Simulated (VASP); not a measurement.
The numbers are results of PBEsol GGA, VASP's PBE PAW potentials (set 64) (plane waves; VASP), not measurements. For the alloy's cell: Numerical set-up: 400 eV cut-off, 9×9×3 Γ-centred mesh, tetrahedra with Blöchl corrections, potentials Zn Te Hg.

| end member | E (eV/atom) | V (Å³/atom) | gap (eV) |
|---|---|---|---|
| HgTe (zinc blende) | -2.1886 | 34.57 | 0.00 |
| ZnTe (zinc blende) | -2.9576 | 27.88 | 1.24 |

An ordered cell with a fraction 0.25 of the second end member relaxes to

```cif
data_Hg9Te12Zn3
_chemical_formula_sum 'Zn3 Te12 Hg9'
_space_group_name_H-M_alt 'R3m :H'
_space_group_IT_number 160
_space_group_name_Hall 'R 3 -2"'
_cell_length_a 4.52591
_cell_length_b 4.52591
_cell_length_c 44.48147
_cell_angle_alpha 90.000
_cell_angle_beta 90.000
_cell_angle_gamma 120.000
loop_
_atom_site_label
_atom_site_type_symbol
_atom_site_symmetry_multiplicity
_atom_site_Wyckoff_symbol
_atom_site_fract_x
_atom_site_fract_y
_atom_site_fract_z
_atom_site_occupancy
Zn1 Zn 3 a 0.00000 0.00000 0.99951 1
Te1 Te 3 a 0.00000 0.00000 0.31626 1
Te2 Te 3 a 0.00000 0.00000 0.56336 1
Te3 Te 3 a 0.00000 0.00000 0.81096 1
Te4 Te 3 a 0.00000 0.00000 0.05868 1
Hg1 Hg 3 a 0.00000 0.00000 0.25293 1
Hg2 Hg 3 a 0.00000 0.00000 0.50026 1
Hg3 Hg 3 a 0.00000 0.00000 0.74804 1
```
(The calculation used a cell of 8 atoms; values per cell refer to that cell.)

Unless said otherwise, spin-orbit coupling is left out, though it shifts the bands of the heavy elements here.

Question: Estimate the mixing energy, the deviation from a linear volume and the gap.

Answer: Its energy is -2.3646 eV/atom, so the mixing energy is 16 meV/atom. The volume of 32.88 Å³/atom lies -0.1 % from the linear mean. The cell is without a gap at this level.
